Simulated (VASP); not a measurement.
# Mesh, vacuum, cutoff and functional for V(111), part 3 of 6

How far does the level below the vacuum of V(111) depend on the numerical settings, and how far on the functional?

VASP 6.6.1, plane waves and PAW; the level of theory is named at each step.

Still holding for the runs below: The magnetic state follows from one typed start and may not be the lowest.

So far, highest filled level below the vacuum (eV): step 2 (the base run) 3.74; step 3 (another mesh, mesh points along a 3, k-mesh 3×3×1) 3.75.

### Step 7. Another vacuum, vacuum width 5

Level of this step: PBE, spin-polarised from a ferromagnetic start; plane waves and PAW (V) (VASP).

Too little vacuum lets the faces of neighbouring images overlap, and too much only costs plane waves.

File INCAR:

```
SYSTEM = V
PREC = Normal
ENCUT = 350
EDIFF = 1E-06
NELM = 120
ISMEAR = 1
SIGMA = 0.1
LREAL = .FALSE.
ALGO = Normal
GGA = PE
NBANDS = 44
ISPIN = 2
MAGMOM = 2 2 2 2 2 2 2 2 2 2 2
LMAXMIX = 4
LORBIT = 11
LWAVE = .FALSE.
LCHARG = .FALSE.
KPAR = 4
IDIPOL = 3
LDIPOL = .TRUE.
DIPOL = 0.5 0.5 0.5
LVHAR = .TRUE.
LVACPOTAV = .TRUE.
```

File POSCAR:

```
V
1.0
    4.2709249584      0.0000000000      0.0000000000
    2.1354624792      3.6987295116      0.0000000000
    0.0000000000      0.0000000000     13.7179890648
V
11
Direct
    0.6666666667      0.6666666667      0.1822424546
    0.0000000000      0.0000000000      0.2457939637
    0.3333333333      0.3333333333      0.3093454728
    0.6666666667      0.6666666667      0.3728969819
    0.0000000000      0.0000000000      0.4364484909
    0.3333333333      0.3333333333      0.5000000000
    0.6666666667      0.6666666667      0.5635515091
    0.0000000000      0.0000000000      0.6271030181
    0.3333333333      0.3333333333      0.6906545272
    0.6666666667      0.6666666667      0.7542060363
    0.0000000000      0.0000000000      0.8177575454
```

File KPOINTS:

```
Automatic mesh
0
Gamma
9 9 1
0 0 0
```

Potentials, in the order of the species: V (PBE family, release 64).

Command:

```
$ mpirun -np 4 vasp_std
```

The log of the run:

```text
[... set-up lines as in an earlier step ...]
 entering main loop
       N       E                     dE             d eps       ncg     rms          rms(c)
DAV:   1     0.322818311458E+03    0.32282E+03   -0.14284E+04  2112   0.978E+02
DAV:   2    -0.542417841410E+02   -0.37706E+03   -0.35284E+03  2112   0.261E+02
DAV:   3    -0.105328184761E+03   -0.51086E+02   -0.46087E+02  3496   0.114E+02
DAV:   4    -0.109170388527E+03   -0.38422E+01   -0.36814E+01  3448   0.408E+01
DAV:   5    -0.109304257332E+03   -0.13387E+00   -0.13092E+00  3504   0.628E+00    0.392E+01
DAV:   6    -0.203663795566E+03   -0.94360E+02   -0.87405E+02  4224   0.147E+02    0.123E+02
DAV:   7    -0.839141250341E+02    0.11975E+03   -0.38015E+02  3784   0.136E+02    0.264E+01
DAV:   8    -0.109226415675E+03   -0.25312E+02   -0.31580E+02  4136   0.131E+02    0.374E+01
DAV:   9    -0.982236135769E+02    0.11003E+02   -0.11227E+02  3872   0.989E+01    0.259E+01
DAV:  10    -0.924639772035E+02    0.57596E+01   -0.23820E+01  3612   0.397E+01    0.145E+01
DAV:  11    -0.917033995105E+02    0.76058E+00   -0.55846E+00  3600   0.195E+01    0.112E+01
DAV:  12    -0.915546569819E+02    0.14874E+00   -0.34629E+00  3792   0.162E+01    0.927E+00
DAV:  13    -0.923502453707E+02   -0.79559E+00   -0.41560E+00  3552   0.155E+01    0.879E+00
DAV:  14    -0.923470967488E+02    0.31486E-02   -0.20886E+00  3504   0.114E+01    0.703E+00
DAV:  15    -0.924213816207E+02   -0.74285E-01   -0.64920E-01  3636   0.642E+00    0.462E+00
DAV:  16    -0.928133038682E+02   -0.39192E+00   -0.19560E+00  3560   0.997E+00    0.506E+00
DAV:  17    -0.927264126288E+02    0.86891E-01   -0.17302E+00  3584   0.997E+00    0.247E+00
DAV:  18    -0.927052572280E+02    0.21155E-01   -0.19241E-01  3196   0.316E+00    0.175E+00
DAV:  19    -0.927196538845E+02   -0.14397E-01   -0.12873E-01  3440   0.283E+00    0.852E-01
DAV:  20    -0.927594417924E+02   -0.39788E-01   -0.63568E-02  2820   0.125E+00    0.679E-01
DAV:  21    -0.927799703756E+02   -0.20529E-01   -0.60401E-02  3336   0.121E+00    0.465E-01
DAV:  22    -0.927868169652E+02   -0.68466E-02   -0.13676E-02  3080   0.669E-01    0.324E-01
DAV:  23    -0.927902850939E+02   -0.34681E-02   -0.11757E-02  3304   0.476E-01    0.246E-01
DAV:  24    -0.927914526972E+02   -0.11676E-02   -0.51249E-03  3584   0.338E-01    0.180E-01
DAV:  25    -0.927918523765E+02   -0.39968E-03   -0.13608E-03  3472   0.189E-01    0.148E-01
DAV:  26    -0.927918767129E+02   -0.24336E-04   -0.31355E-04  3488   0.131E-01    0.110E-01
DAV:  27    -0.927919736637E+02   -0.96951E-04   -0.39506E-04  3880   0.117E-01    0.851E-02
DAV:  28    -0.927919953910E+02   -0.21727E-04   -0.79361E-05  3076   0.596E-02    0.672E-02
DAV:  29    -0.927920136135E+02   -0.18223E-04   -0.54075E-05  3416   0.313E-02    0.523E-02
DAV:  30    -0.927920181376E+02   -0.45241E-05   -0.20734E-05  3416   0.226E-02    0.402E-02
DAV:  31    -0.927920186632E+02   -0.52562E-06   -0.99896E-06  3224   0.162E-02
 -----------------------------------------------------------------------------
|                                                                             |
|           W    W    AA    RRRRR   N    N  II  N    N   GGGG   !!!           |
|           W    W   A  A   R    R  NN   N  II  NN   N  G    G  !!!           |
|           W    W  A    A  R    R  N N  N  II  N N  N  G       !!!           |
|           W WW W  AAAAAA  RRRRR   N  N N  II  N  N N  G  GGG   !            |
|           WW  WW  A    A  R   R   N   NN  II  N   NN  G    G                |
|           W    W  A    A  R    R  N    N  II  N    N   GGGG   !!!           |
|                                                                             |
|     The minimum charge density times volume of the cell along the axis      |
|     of the dipole correction is larger 1E-1, which could mean that your     |
|     workfunction is not accurate as there is no field free region in        |
|     your cell. Please consider either increasing the size of your cell      |
|     along the dipole correction (vacuum dimension) or perhaps               |
|     increasing the precision of your calculation.                           |
|                                                                             |
 -----------------------------------------------------------------------------

 [... a notice as in an earlier step ...]

   1 F= -.92792019E+02 E0= -.92791023E+02  d E =-.298769E-02  mag=     3.9265
 -----------------------------------------------------------------------------
|                                                                             |
|           W    W    AA    RRRRR   N    N  II  N    N   GGGG   !!!           |
|           W    W   A  A   R    R  NN   N  II  NN   N  G    G  !!!           |
|           W    W  A    A  R    R  N N  N  II  N N  N  G       !!!           |
|           W WW W  AAAAAA  RRRRR   N  N N  II  N  N N  G  GGG   !            |
|           WW  WW  A    A  R   R   N   NN  II  N   NN  G    G                |
|           W    W  A    A  R    R  N    N  II  N    N   GGGG   !!!           |
|                                                                             |
|     The minimum charge density times volume of the cell along the axis      |
|     of the dipole correction is larger 1E-1, which could mean that your     |
|     workfunction is not accurate as there is no field free region in        |
|     your cell. Please consider either increasing the size of your cell      |
|     along the dipole correction (vacuum dimension) or perhaps               |
|     increasing the precision of your calculation.                           |
|                                                                             |
 -----------------------------------------------------------------------------

 [... a notice as in an earlier step ...]
```

Run time: 61 s. Hardware: 4 MPI ranks of AMD EPYC 7R13 (Zen 3), shared host; peak memory 0.9 GiB; 4 min of CPU time.

OUTCAR, selected parts (step 7):

```text
   ENCUT  =  350.0 eV  25.72 Ry    5.07 a.u.   6.51  6.51 20.93*2*pi/ulx,y,z

   NELECT =      55.0000    total number of electrons

 dipolmoment           0.000000      0.000000      0.000002 electrons x Angstroem

 E-fermi :   3.2816

 spin component 1
 k-point     1 :       0.0000    0.0000    0.0000
  band No.  band energies     occupation
    ...
     26       2.5252      1.00000
     27       2.7486      1.00000
     28       2.8486      1.00000
     29       3.0584      1.00351
     30       3.0584      1.00351
     31       3.4696     -0.01155
     32       3.4696     -0.01155
     33       3.5751     -0.00013
     34       4.0409     -0.00000
     35       4.2971     -0.00000
    ...

 k-point     2 :       0.1111   -0.0000    0.0000
  band No.  band energies     occupation
    ...
     26       2.6722      1.00000
     27       2.8072      1.00000
     28       2.9460      1.00001
     29       3.0588      1.00357
     30       3.1501      1.03434
     31       3.4593     -0.01535
     32       3.4646     -0.01331
     33       3.6904     -0.00000
     34       4.0405     -0.00000
     35       4.2946     -0.00000
    ...

  Total      -11.1768100    -11.1768100    -11.3685049     -0.0000000      0.0000000     -0.0000000
  in kB      -82.6348957    -82.6348957    -84.0521775     -0.0000000      0.0000000     -0.0000000
  external PRESSURE =     -83.1073229 kB  Pullay stress =       0.0000000 kB

 POSITION                                       TOTAL-FORCE (eV/Angst)
 -----------------------------------------------------------------------------------
      4.27092      2.46582      2.50000         0.000000      0.000000      0.761380
      0.00000      0.00000      3.37180         0.000000      0.000000      0.889611
      2.13546      1.23291      4.24360        -0.000000     -0.000000     -0.374414
      4.27092      2.46582      5.11540         0.000000      0.000000     -0.332209
      0.00000      0.00000      5.98720         0.000000      0.000000     -0.248800
      2.13546      1.23291      6.85899        -0.000000     -0.000000     -0.000000
      4.27092      2.46582      7.73079        -0.000000     -0.000000      0.248800
      0.00000      0.00000      8.60259        -0.000000     -0.000000      0.332209
      2.13546      1.23291      9.47439         0.000000      0.000000      0.374414
      4.27092      2.46582     10.34619        -0.000000     -0.000000     -0.889611
      0.00000      0.00000     11.21799        -0.000000     -0.000000     -0.761380
 -----------------------------------------------------------------------------------
    total drift:                               -0.000001     -0.000001      0.000105

  FREE ENERGIE OF THE ION-ELECTRON SYSTEM (eV)
  ---------------------------------------------------
  free  energy   TOTEN  =       -92.7920186632 eV

  energy  without entropy=      -92.7890309736  energy(sigma->0) =      -92.79102277

 magnetization (x)
# of ion       s       p       d       tot
------------------------------------------
    1        0.045   0.043   2.064   2.152
    2        0.007   0.048  -0.016   0.039
    3       -0.023  -0.046  -0.602  -0.671
    4        0.004   0.014   0.217   0.235
    5        0.005   0.011   0.065   0.081
    6       -0.003  -0.006  -0.082  -0.091
    7        0.005   0.011   0.065   0.081
    8        0.004   0.014   0.217   0.235
    9       -0.023  -0.046  -0.602  -0.671
   10        0.007   0.048  -0.016   0.039
   11        0.045   0.043   2.064   2.152
--------------------------------------------------
tot          0.073   0.135   3.372   3.580

[... 3 parts as in an earlier step ...]

[... 18 further parts left out ...]
```

This step gave:

* electronic cycles: 31
* free energy (TOTEN): -92.7920 eV
* energy at zero smearing: -92.7910 eV
* Fermi energy: 3.282 eV
* moment of the cell, from the last line of the log: 3.926 μB
* dipole moment: 0, 0, 2.00e-6 e·Å

Spin moment in the PAW sphere by atom:

| atom | spin moment in the PAW sphere (μB) |
| --- | --- |
| V1 | 2.15 |
| V2 | 0.04 |
| V3 | -0.67 |
| V4 | 0.23 |
| V5 | 0.08 |
| V6 | -0.09 |
| V7 | 0.08 |
| V8 | 0.23 |
| V9 | -0.67 |
| V10 | 0.04 |
| V11 | 2.15 |

Force by atom:

| atom | x (eV/Å) | y (eV/Å) | z (eV/Å) | size |
| --- | --- | --- | --- | --- |
| V1 | 0.000 | 0.000 | 0.761 | 0.761 |
| V2 | 0.000 | 0.000 | 0.890 | 0.890 |
| V3 | 0.000 | 0.000 | -0.374 | 0.374 |
| V4 | 0.000 | 0.000 | -0.332 | 0.332 |
| V5 | 0.000 | 0.000 | -0.249 | 0.249 |
| V6 | 0.000 | 0.000 | 0.000 | 0.000 |
| V7 | 0.000 | 0.000 | 0.249 | 0.249 |
| V8 | 0.000 | 0.000 | 0.332 | 0.332 |
| V9 | 0.000 | 0.000 | 0.374 | 0.374 |
| V10 | 0.000 | 0.000 | -0.890 | 0.890 |
| V11 | 0.000 | 0.000 | -0.761 | 0.761 |

The program found no flat vacuum in this gap and printed no vacuum level, so no level below the vacuum can be given.

### Step 8. Another vacuum, vacuum width 8

INCAR is that of step 7.

File POSCAR:

```
V
1.0
    4.2709249584      0.0000000000      0.0000000000
    2.1354624792      3.6987295116      0.0000000000
    0.0000000000      0.0000000000     16.7179890648
V
11
Direct
    0.6666666667      0.6666666667      0.2392632262
    0.0000000000      0.0000000000      0.2914105810
    0.3333333333      0.3333333333      0.3435579357
    0.6666666667      0.6666666667      0.3957052905
    0.0000000000      0.0000000000      0.4478526452
    0.3333333333      0.3333333333      0.5000000000
    0.6666666667      0.6666666667      0.5521473548
    0.0000000000      0.0000000000      0.6042947095
    0.3333333333      0.3333333333      0.6564420643
    0.6666666667      0.6666666667      0.7085894190
    0.0000000000      0.0000000000      0.7607367738
```

KPOINTS is that of step 7.

Command:

```
$ mpirun -np 4 vasp_std
```

The log of the run:

```text
[... set-up lines as in an earlier step ...]
 entering main loop
       N       E                     dE             d eps       ncg     rms          rms(c)
DAV:   1     0.335867025603E+03    0.33587E+03   -0.14527E+04  2112   0.938E+02
DAV:   2    -0.525573830516E+02   -0.38842E+03   -0.36183E+03  2112   0.254E+02
DAV:   3    -0.105113551952E+03   -0.52556E+02   -0.47707E+02  3444   0.112E+02
DAV:   4    -0.109224284444E+03   -0.41107E+01   -0.39460E+01  3408   0.412E+01
[...]
DAV:  36    -0.926701265609E+02   -0.15016E-05   -0.52207E-06  2120   0.117E-02    0.764E-03
DAV:  37    -0.926701247508E+02    0.18101E-05   -0.35003E-06  2056   0.869E-03    0.500E-03
DAV:  38    -0.926701248424E+02   -0.91622E-07   -0.48627E-07  1872   0.385E-03
 [... a notice as in an earlier step ...]

   1 F= -.92670125E+02 E0= -.92670161E+02  d E =0.109631E-03  mag=     4.1434
 [... a notice as in an earlier step ...]
```

Elapsed: 81 s, on 4 MPI ranks; peak memory 1 GiB.

From OUTCAR (step 8):

```text
  Total      -11.0689418    -11.0689418    -10.9996430      0.0000000     -0.0000000      0.0000000
  in kB      -67.1518740    -67.1518740    -66.7314596      0.0000000     -0.0000000      0.0000000
  external PRESSURE =     -67.0117358 kB  Pullay stress =       0.0000000 kB

 POSITION                                       TOTAL-FORCE (eV/Angst)
 -----------------------------------------------------------------------------------
      4.27092      2.46582      4.00000         0.000000      0.000000      0.959061
      0.00000      0.00000      4.87180        -0.000000      0.000000      0.920911
      2.13546      1.23291      5.74360        -0.000000      0.000000     -0.391641
      4.27092      2.46582      6.61540        -0.000000      0.000000     -0.385409
      0.00000      0.00000      7.48720        -0.000000     -0.000000     -0.252913
      2.13546      1.23291      8.35899        -0.000000     -0.000000     -0.000000
      4.27092      2.46582      9.23079         0.000000      0.000000      0.252913
      0.00000      0.00000     10.10259         0.000000     -0.000000      0.385409
      2.13546      1.23291     10.97439         0.000000     -0.000000      0.391641
      4.27092      2.46582     11.84619         0.000000     -0.000000     -0.920911
      0.00000      0.00000     12.71799        -0.000000     -0.000000     -0.959061
 -----------------------------------------------------------------------------------
    total drift:                               -0.000001     -0.000001      0.000331

  FREE ENERGIE OF THE ION-ELECTRON SYSTEM (eV)
  ---------------------------------------------------
  free  energy   TOTEN  =       -92.6701248424 eV

  energy  without entropy=      -92.6702344737  energy(sigma->0) =      -92.67016139

 magnetization (x)
# of ion       s       p       d       tot
------------------------------------------
    1        0.046   0.048   2.076   2.170
    2        0.008   0.048   0.051   0.107
    3       -0.023  -0.047  -0.618  -0.688
    4        0.004   0.013   0.228   0.245
    5        0.005   0.010   0.062   0.077
    6       -0.003  -0.006  -0.062  -0.072
    7        0.005   0.010   0.062   0.077
    8        0.004   0.013   0.228   0.245
    9       -0.023  -0.047  -0.618  -0.688
   10        0.008   0.048   0.051   0.107
   11        0.046   0.048   2.076   2.170
--------------------------------------------------
tot          0.077   0.139   3.535   3.751

[... 1 part as in an earlier step ...]

[... 2 further parts left out ...]
[key lines of the parts left out:]
E-fermi :   2.0464
```

The program found no flat vacuum in this gap and printed no vacuum level, so no level below the vacuum can be given.

### Step 9. Another vacuum, vacuum width 24

INCAR is that of step 8.

File POSCAR:

```
V
1.0
    4.2709249584      0.0000000000      0.0000000000
    2.1354624792      3.6987295116      0.0000000000
    0.0000000000      0.0000000000     32.7179890648
V
11
Direct
    0.6666666667      0.6666666667      0.3667707076
    0.0000000000      0.0000000000      0.3934165661
    0.3333333333      0.3333333333      0.4200624246
    0.6666666667      0.6666666667      0.4467082830
    0.0000000000      0.0000000000      0.4733541415
    0.3333333333      0.3333333333      0.5000000000
    0.6666666667      0.6666666667      0.5266458585
    0.0000000000      0.0000000000      0.5532917170
    0.3333333333      0.3333333333      0.5799375754
    0.6666666667      0.6666666667      0.6065834339
    0.0000000000      0.0000000000      0.6332292924
```

KPOINTS is that of step 8.

Command:

```
$ mpirun -np 4 vasp_std
```

The log of the run:

```text
[... set-up lines as in an earlier step ...]
 entering main loop
       N       E                     dE             d eps       ncg     rms          rms(c)
DAV:   1     0.372648467912E+03    0.37265E+03   -0.14174E+04  2112   0.791E+02
DAV:   2    -0.529902692923E+02   -0.42564E+03   -0.39595E+03  2112   0.242E+02
DAV:   3    -0.105171592904E+03   -0.52181E+02   -0.48007E+02  3384   0.101E+02
DAV:   4    -0.109211249763E+03   -0.40397E+01   -0.38832E+01  3264   0.403E+01
[...]
DAV:  56    -0.926671093766E+02   -0.15525E-05   -0.13941E-07  1548   0.161E-03    0.577E-04
DAV:  57    -0.926671105808E+02   -0.12042E-05   -0.15266E-07  1520   0.143E-03    0.247E-04
DAV:  58    -0.926671108941E+02   -0.31334E-06   -0.46404E-08  1404   0.122E-03
 [... a notice as in an earlier step ...]

   1 F= -.92667111E+02 E0= -.92667246E+02  d E =0.404534E-03  mag=     4.1559
```

It took 4.2 min on 4 MPI ranks; peak memory 1.7 GiB.

OUTCAR, selected parts (step 9):

```text
  Total      -11.0653006    -11.0653006    -10.9968555      0.0000000      0.0000000     -0.0000000
  in kB      -34.3014661    -34.3014661    -34.0892923      0.0000000      0.0000000     -0.0000000
  external PRESSURE =     -34.2307415 kB  Pullay stress =       0.0000000 kB

 POSITION                                       TOTAL-FORCE (eV/Angst)
 -----------------------------------------------------------------------------------
      4.27092      2.46582     12.00000         0.000000      0.000000      0.962195
      0.00000      0.00000     12.87180        -0.000000      0.000000      0.920930
      2.13546      1.23291     13.74360         0.000000     -0.000000     -0.393092
      4.27092      2.46582     14.61540        -0.000000     -0.000000     -0.387708
      0.00000      0.00000     15.48720         0.000000     -0.000000     -0.253618
      2.13546      1.23291     16.35899         0.000000      0.000000     -0.000000
      4.27092      2.46582     17.23079        -0.000000     -0.000000      0.253618
      0.00000      0.00000     18.10259         0.000000      0.000000      0.387708
      2.13546      1.23291     18.97439        -0.000000      0.000000      0.393092
      4.27092      2.46582     19.84619        -0.000000     -0.000000     -0.920930
      0.00000      0.00000     20.71799         0.000000     -0.000000     -0.962195
 -----------------------------------------------------------------------------------
    total drift:                               -0.000002     -0.000001      0.000128

  FREE ENERGIE OF THE ION-ELECTRON SYSTEM (eV)
  ---------------------------------------------------
  free  energy   TOTEN  =       -92.6671108941 eV

  energy  without entropy=      -92.6675154283  energy(sigma->0) =      -92.66724574

[... 2 parts as in an earlier step ...]

[... 2 further parts left out ...]
[key lines of the parts left out:]
E-fermi :  -0.7841
```

Against the base run its depth below the vacuum changes by +0.00 eV and the energy by -0.0 meV an atom.

### Step 10. Comparing the runs

Times are for 4 MPI ranks of AMD EPYC 7R13 (Zen 3), shared host. The series side by side:

| no. | vacuum width | electronic cycles | free energy (TOTEN) less the lowest (eV) | moment of the cell, from the last line of the log (μB) | eigenvalues first band | time | memory (GiB) |
| --- | --- | --- | --- | --- | --- | --- | --- |
| 1 | 5 | 31 | 0 | 3.926 | 19 | 61 s | 0.9 |
| 2 | 8 | 38 | 0.1219 | 4.143 | 20 | 81 s | 1.0 |
| 3 | 24 | 58 | 0.1249 | 4.156 | 20 | 4.2 min | 1.7 |

(Continued in part 4 of 6.)

[Lines on the potential files, build, host, timing and source positions are cut from VASP's logs without a mark.]

[Logs are printed without paths, hosts, clocks, repeated set-up lines and the standing remarks that a program may print on its own settings, such as how far it seeks lower states.]

[Hosts, paths, dates, database ids (printed as entryN), source tags and the programs' standing remarks are cut or masked in the printed files.]

[In band tables of VASP the shares of atoms and orbitals are scaled to a sum of 1 inside the atoms' spheres.]

[Runs that stopped without an error message from VASP are left out.]
